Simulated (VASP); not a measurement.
Level of theory: PBEsol GGA, VASP's PBE PAW potentials (set 64) (plane waves; VASP).

VASP ran on this input.

POSCAR:
```
Ga2In2As4
1
   -0.0000000000     2.9357324469     2.9357324469
    2.9357324469    -0.0000000000     2.9357324469
   11.7788479929    11.7788479929    -0.0359182052
In As Ga
2 4 2
Direct
  0.0107742424   0.0107742424   0.9919193182
  0.9920657685   0.9920657685   0.2559506736
  0.2484155626   0.2484155626   0.0636883280
  0.2301809234   0.2301809234   0.3273643074
  0.2498941119   0.2498941119   0.5625794161
  0.2685233097   0.2685233097   0.7986075177
  0.9907567036   0.9907567036   0.5069324724
  0.0093893778   0.0093893778   0.7429579666
```

### KPOINTS
```
k-points along high-symmetry lines
12
Line-mode
Reciprocal
  0.000000   0.000000   0.000000 ! GAMMA
  0.000000   0.000000  -0.500000 ! T

  0.000000   0.000000  -0.500000 ! T
 -0.328125   0.328125  -0.500000 ! H_2

 -0.343750   0.328125  -0.187500 ! H_0
  0.000000   0.500000   0.500000 ! L

  0.000000   0.500000   0.500000 ! L
  0.000000   0.000000   0.000000 ! GAMMA

  0.000000   0.000000   0.000000 ! GAMMA
 -0.335938   0.335938   0.000000 ! S_0

 -0.335937   0.328125  -0.343750 ! S_2
 -0.500000   0.000000  -1.000000 ! F

 -0.500000   0.000000  -1.000000 ! F
  0.000000   0.000000   0.000000 ! GAMMA
```

INCAR:
```
PREC = Accurate
SYSTEM = Ga2In2As4
LREAL = .FALSE.
NELM = 100
ENCUT = 400   # plane-wave cut-off (eV)
ALGO = Normal   # blocked Davidson
LORBIT = 11
GGA = PS   # PBEsol
ICHARG = 11   # fixed density
EDIFF = 1E-7
LASPH = .TRUE.
LWAVE = .FALSE.
SIGMA = 0.05
LMAXMIX = 4   # l cut-off of mixed one-centre charges
LCHARG = .FALSE.
ISMEAR = 0   # Gaussian
```

POTCAR, in this order: In_d As Ga_d (PBE.64 set). Program: vasp_std. Read from the step before: CHGCAR.

The run wrote:

**OSZICAR**
```
       N       E                     dE             d eps       ncg     rms          rms(c)
DAV:   1     0.615752553176E+03    0.61575E+03   -0.28310E+04  7321   0.180E+03
DAV:   2     0.684811599588E+02   -0.54727E+03   -0.53601E+03  7499   0.482E+02
DAV:   3    -0.232696690491E+02   -0.91751E+02   -0.89044E+02  8647   0.185E+02
DAV:   4    -0.288223380539E+02   -0.55527E+01   -0.54893E+01  8846   0.444E+01
DAV:   5    -0.290478010030E+02   -0.22546E+00   -0.22442E+00 11301   0.905E+00
DAV:   6    -0.290539444851E+02   -0.61435E-02   -0.61376E-02 10446   0.131E+00
DAV:   7    -0.290542649134E+02   -0.32043E-03   -0.32032E-03 12103   0.274E-01
DAV:   8    -0.290542726333E+02   -0.77199E-05   -0.77149E-05 10677   0.428E-02
DAV:   9    -0.290542730502E+02   -0.41684E-06   -0.41694E-06 10434   0.932E-03
DAV:  10    -0.290542730750E+02   -0.24827E-07   -0.24929E-07  6607   0.237E-03
   1 F= -.29054273E+02 E0= -.29051379E+02  d E =-.578732E-02
```

### OUTCAR
```
 val. band max:        4.1320455040   @ k =   0.0000   0.0000   0.0000

 cond. band min:       4.1477572576   @ k =   0.0000   0.0000  -0.0909



 k-point     1 :       0.0000    0.0000    0.0000
  band No.  band energies     occupation
      1     -10.8573      2.00000
      2     -10.8173      2.00000
      3     -10.7901      2.00000
      4     -10.7901      2.00000
      5     -10.7776      2.00000
      6     -10.7776      2.00000
      7     -10.7349      2.00000
      8     -10.7349      2.00000
      9     -10.7224      2.00000
     10     -10.7224      2.00000
     11     -10.3651      2.00000
     12     -10.3042      2.00000
     13     -10.2736      2.00000
     14     -10.2735      2.00000
     15     -10.2497      2.00000
     16     -10.2497      2.00000
     17     -10.1477      2.00000
     18     -10.1477      2.00000
     19     -10.1272      2.00000
     20     -10.1272      2.00000
     21      -8.2619      2.00000
     22      -7.5769      2.00000
     23      -7.5092      2.00000
     24      -6.6062      2.00000
     25      -2.2122      2.00000
     26       0.0257      2.00000
     27       0.0333      2.00000
     28       2.7804      2.00000
     29       2.7805      2.00000
     30       3.2971      2.00000
     31       3.2971      2.00000
     32       3.5875      2.00000
     33       3.5875      2.00000
     34       3.7692      2.00000
     35       3.9455      2.00000
     36       4.1320      1.26937
     37       4.1320      1.26918
     38       4.4449      0.00000
     39       5.3195      0.00000
     40       5.7220      0.00000
     41       7.6753      0.00000
     42       7.6841      0.00000
     43       7.7501      0.00000

 k-point     2 :       0.0000    0.0000   -0.0455
  band No.  band energies     occupation
      1     -10.8573      2.00000
      2     -10.8173      2.00000
      3     -10.7901      2.00000
      4     -10.7901      2.00000
      5     -10.7776      2.00000
      6     -10.7776      2.00000
...
```

The band edges printed by VASP don't enclose a gap: bands 36 and 37 are degenerate at Γ and both partly filled, so PBEsol gives no gap here, though real (Ga,In)As alloys are semiconductors. The density is held fixed in this step, so its total energy and stress have no physical meaning. Unless said otherwise, spin-orbit coupling is left out, though it shifts the bands of the heavy elements here.

The structure was generated: Ga2In2As4 was put into an ordered model structure (R3m), which need not be its known phase. It was relaxed first.
